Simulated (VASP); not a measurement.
VASP runs on Mo (bcc) share one base input (PBE GGA, plane waves, VASP's PBE PAW potentials (set 64)) and change the settings named in each case.

KPOINTS:
```
Automatic mesh
0
Gamma
14 14 14
0 0 0
```

POSCAR:
```
Mo
1
   -1.5750000000     1.5750000000     1.5750000000
    1.5750000000    -1.5750000000     1.5750000000
    1.5750000000     1.5750000000    -1.5750000000
Mo
1
Direct
  0.0000000000   0.0000000000   0.0000000000
```

**INCAR**
```
ALGO = Normal
EDIFF = 1E-7
ENCUT = 550
GGA = PE
ISIF = 2
ISMEAR = 1
LASPH = T
LCHARG = F
LMAXMIX = 4
LREAL = F
LWAVE = F
NELM = 100
PREC = Accurate
SIGMA = 0.1
SYSTEM = Mo
```

POTCAR, in this order: Mo_sv (PBE.64 set). Program: vasp_std.

```json
[
 {"change": "base run", "E (eV/atom)": "-10.9184", "P (GPa)": "3.87", "electronic steps": "11"},
 {"change": "NBANDS = 8, NEDOS = 601", "E (eV/atom)": "-10.9168", "P (GPa)": "3.97", "electronic steps": "13"},
 {"change": "NBANDS = 9, NEDOS = 601", "E (eV/atom)": "-10.9184", "P (GPa)": "3.86", "electronic steps": "13"},
 {"change": "NBANDS = 11, NEDOS = 601", "E (eV/atom)": "-10.9184", "P (GPa)": "3.87", "electronic steps": "11"},
 {"change": "NBANDS = 15, NEDOS = 601", "E (eV/atom)": "-10.9184", "P (GPa)": "3.86", "electronic steps": "13"},
 {"change": "NBANDS = 23, NEDOS = 601", "E (eV/atom)": "-10.9184", "P (GPa)": "3.86", "electronic steps": "13"},
 {"change": "NBANDS = 39, NEDOS = 601", "E (eV/atom)": "-10.9184", "P (GPa)": "3.87", "electronic steps": "11"},
 {"change": "NBANDS = 71, NEDOS = 601", "E (eV/atom)": "-10.9184", "P (GPa)": "3.86", "electronic steps": "13"},
 {"change": "NBANDS = 135, NEDOS = 601", "E (eV/atom)": "-10.9184", "P (GPa)": "3.86", "electronic steps": "11"}
]
```

The compound is Mo in the bcc structure. The cell was not relaxed at this level.
